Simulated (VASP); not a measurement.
A cell of TaC (rock salt) near equilibrium:

```
TaC
1.0
    0.00000     2.22171     2.22171
    2.22171     0.00000     2.22171
    2.22171     2.22171     0.00000
Ta C
1 1
Direct
  0.00000   0.00000   0.00000
  0.50000   0.50000   0.50000
```

Level of theory: PBEsol GGA, VASP's PBE PAW potentials (set 64) (plane waves; VASP).

```json
[
 {"run": "as it is", "ΔE (meV/atom)": "0.0", "σxx": "-0.08", "σyy": "-0.08", "σzz": "-0.08", "largest shear component, with its sign (GPa)": "0.00"},
 {"run": "after one change", "ΔE (meV/atom)": "49.1", "σxx": "38.50", "σyy": "5.62", "σzz": "5.62", "largest shear component, with its sign (GPa)": "0.00"}
]
```
Stress is in GPa, positive when the cell is compressed.

Q: Name the change that produced these shifts.
A) biaxial strain of -3.0 % in the xy plane
B) biaxial strain of -2.0 % in the xz plane
C) uniaxial strain of -4.0 % along x
D) uniaxial strain of +3.0 % along x

A: C, uniaxial strain of -4.0 % along x

The compound is TaC in the rock salt structure. The electron count is odd and the run is not spin-polarised, which forces a metal.
